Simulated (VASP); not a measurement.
Given:

```
MgH2
1.0
    4.47669     0.00000     0.00000
    0.00000     4.47669     0.00000
    0.00000     0.00000     2.99254
Mg H
2 4
Direct
  0.49930   0.49708   0.50044
  0.99425   0.99537   0.00735
  0.69172   0.69710   0.00132
  0.30528   0.30675   0.99648
  0.80630   0.20126   0.50431
  0.20317   0.80244   0.49010
```

Method: PBE GGA, VASP's PBE PAW potentials (set 64) (plane waves; VASP). Numerical set-up: 300 eV cut-off, 7×7×10 Γ-centred mesh, Gaussian smearing of 0.010 eV, potentials Mg H.

Predict the energy per atom (σ→0), largest force.

The energy per atom (σ→0) comes out as -2.929 eV/atom and the largest force is 0.258 eV/Å.

Total energies compare only between runs with the same potentials, cut-off and functional.

The structure comes from a computed database's MgH2 entry; how it stands against other phases isn't given here. The cell was not relaxed at this level, atoms are displaced from their ideal sites.
